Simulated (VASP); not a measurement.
These are LDA (Ceperley-Alder, Perdew-Zunger), VASP's LDA PAW potentials (set 64) (plane waves; VASP) values and carry that method's errors.

Input for VASP

File KPOINTS:
```
Automatic
0
G
  13 13 13
```

### INCAR
```
SYSTEM = HfTc
PREC = Accurate
ENCUT = 400
EDIFF = 1E-7
NELM = 100
ALGO = Normal
LREAL = .FALSE.
LASPH = .TRUE.
ISMEAR = -5
LMAXMIX = 6
LWAVE = .FALSE.
LCHARG = .TRUE.
LORBIT = 11
NEDOS = 601
ISIF = 2
```

**POSCAR**
```
HfTc
1
    3.1954123409     0.0000000000    -0.0000000000
   -0.0000000000     3.1954123409     0.0000000000
    0.0000000000     0.0000000000     3.1954123409
Hf Tc
1 1
Direct
  0.0000000000   0.0000000000   0.0000000000
  0.5000000000   0.5000000000   0.5000000000
```

POTCAR, in this order: Hf_pv Tc_pv (LDA.64 set). Program: vasp_std.

Output of the run:

**OSZICAR**
```
       N       E                     dE             d eps       ncg     rms          rms(c)
DAV:   1     0.156477256637E+03    0.15648E+03   -0.11886E+04  2584   0.122E+03
DAV:   2    -0.209423383656E+02   -0.17742E+03   -0.17595E+03  3122   0.352E+02
DAV:   3    -0.242548532625E+02   -0.33125E+01   -0.32856E+01  3143   0.496E+01
DAV:   4    -0.242793303583E+02   -0.24477E-01   -0.24477E-01  3040   0.457E+00
DAV:   5    -0.242796489350E+02   -0.31858E-03   -0.31843E-03  3169   0.415E-01    0.655E+01
DAV:   6    -0.236476012669E+02    0.63205E+00   -0.27456E+00  2830   0.131E+01    0.323E+01
DAV:   7    -0.238244316125E+02   -0.17683E+00   -0.59410E+00  2920   0.119E+01    0.205E+01
DAV:   8    -0.233856638402E+02    0.43877E+00   -0.31031E+00  2921   0.104E+01    0.259E+00
DAV:   9    -0.233832613341E+02    0.24025E-02   -0.54784E-02  2583   0.212E+00    0.122E+00
DAV:  10    -0.233831918479E+02    0.69486E-04   -0.13339E-03  3294   0.208E-01    0.121E-01
DAV:  11    -0.233831928405E+02   -0.99255E-06   -0.51341E-05  2802   0.508E-02    0.219E-02
DAV:  12    -0.233831922953E+02    0.54520E-06   -0.66892E-06  2976   0.148E-02    0.148E-02
DAV:  13    -0.233831922290E+02    0.66265E-07   -0.71153E-07  3080   0.560E-03
   1 F= -.23383192E+02 E0= -.23383192E+02  d E =0.000000E+00
```

**OUTCAR**
```
------------------------ aborting loop because EDIFF is reached ----------------------------------------
  FORCE on cell =-STRESS in cart. coord.  units (eV):
  Direction    XX          YY          ZZ          XY          YZ          ZX
  --------------------------------------------------------------------------------------
  Total        0.0215678      0.0215678      0.0215678      0.0000000      0.0000000      0.0000000
  in kB        1.0590952      1.0590952      1.0590952      0.0000000      0.0000000      0.0000000
  external PRESSURE =       1.0590952 kB  Pullay stress =       0.0000000 kB
  volume of cell :       32.63
      direct lattice vectors                 reciprocal lattice vectors
     3.195412341  0.000000000  0.000000000     0.312948657  0.000000000  0.000000000
     0.000000000  3.195412341  0.000000000     0.000000000  0.312948657  0.000000000
     0.000000000  0.000000000  3.195412341     0.000000000  0.000000000  0.312948657
  FREE ENERGIE OF THE ION-ELECTRON SYSTEM (eV)
  ---------------------------------------------------
  free  energy   TOTEN  =       -23.3831922290 eV

  energy  without entropy=      -23.3831922290  energy(sigma->0) =      -23.38319223

 total charge

# of ion       s       p       d       tot
------------------------------------------
    1        0.424   6.560   1.777   8.761
    2        0.458   6.367   5.340  12.164
--------------------------------------------------
tot          0.882  12.926   7.117  20.926
```
(Selected blocks of OUTCAR.)

OUTCAR:
```
 val. band max:        8.4820087823   @ k =   0.3846   0.3846   0.0000

 cond. band min:       8.4288345474   @ k =   0.0769   0.0769   0.0769


 Fermi energy:         8.4223906334

 k-point     1 :       0.0000    0.0000    0.0000
  band No.  band energies     occupation
      1     -29.3504      2.00000
      2     -29.3504      2.00000
      3     -29.3504      2.00000
      4     -20.7480      2.00000
      5     -20.7480      2.00000
      6     -20.7480      2.00000
      7       1.3380      2.00000
      8       4.1476      2.00000
      9       4.1476      2.00000
     10       8.1392      2.00000
     11       8.1392      2.00000
     12       8.1392      2.00076
     13      11.9045      0.00000
     14      11.9045      0.00000
     15      15.5177      0.00000

 k-point     2 :       0.0769    0.0000    0.0000
  band No.  band energies     occupation
      1     -29.3579      2.00000
      2     -29.3483      2.00000
      3     -29.3483      2.00000
      4     -20.7771      2.00000
      5     -20.7484      2.00000
      6     -20.7484      2.00000
      7       1.4783      2.00000
      8       4.2147      2.00000
      9       4.2603      2.00000
     10       8.1215      2.00000
     11       8.1215      2.00000
     12       8.1835      2.15179
     13      11.7135      0.00000
     14      11.9673      0.00000
     15      14.8653      0.00000

 k-point     3 :       0.1538    0.0000    0.0000
  band No.  band energies     occupation
      1     -29.3792      2.00000
      2     -29.3435      2.00000
      3     -29.3435      2.00000
      4     -20.8571      2.00000
      5     -20.7496      2.00000
      6     -20.7496      2.00000
      7       1.8857      2.00000
      8       4.4139      2.00000
      9       4.5758      2.00000
     10       8.0788      2.00000
     11       8.0788      2.00000
     12       8.3117      1.46120
     13      11.1901      0.00000
     14      12.1299      0.00000
     15      13.7500      0.00000
...
```

For a metal the tetrahedron method with Blöchl corrections gives inexact stress and forces. Unless said otherwise, spin-orbit coupling is left out, though it shifts the bands of the heavy elements here.

The structure comes from a computed database's HfTc entry (Pm-3m); how it stands against other phases isn't given here. It was relaxed first. The electron count is odd and the run is not spin-polarised, which forces a metal.
